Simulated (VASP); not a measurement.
# CrI$_{3}$ (relaxed from the BiI3 structure, space group R-3): computed properties

The numbers are results of PBEsol GGA, VASP's PBE PAW potentials (set 64) (plane waves; VASP 6.6.1), not measurements.

```
Quantity                                                                                 Result
---------------  ------------------------------------------------------------------------------
space group                                                                           R-3 (148)
cell             a = 6.8066 Å, b = 6.8066 Å, c = 19.7274 Å, α = 90.00°, β = 90.00°, γ = 120.00°
volume per atom                                                                   32.98 Å³/atom
moment per 2 Cr                                                                             6.00 μB
density                                                                              5.45 g/cm³
```

```
CrI3
1.0
    3.40332     1.96491     6.57581
   -3.40332     1.96491     6.57581
    0.00000    -3.92982     6.57581
Cr I
2 6
Cartesian
  0.00000   0.00000   6.59076
  0.00000   0.00000  13.13667
 -2.21181  -0.12216   8.11487
  1.21170  -1.85441   8.11487
  1.00011   1.97657   8.11487
  2.21181   0.12216  11.61256
 -1.21170   1.85441  11.61256
 -1.00011  -1.97657  11.61256
```
Starting moments (μB, in the order of the record's atoms Cr Cr I I I I I I): 3.0 3.0 -0.1 -0.1 -0.1 -0.1 -0.1 -0.1.

The structure was generated: CrI3 was put into the BiI3 type (R-3), which need not be its known phase. It was relaxed first, which changed the volume by +17 %. Symmetry was kept, so distortions that lower it aren't found.
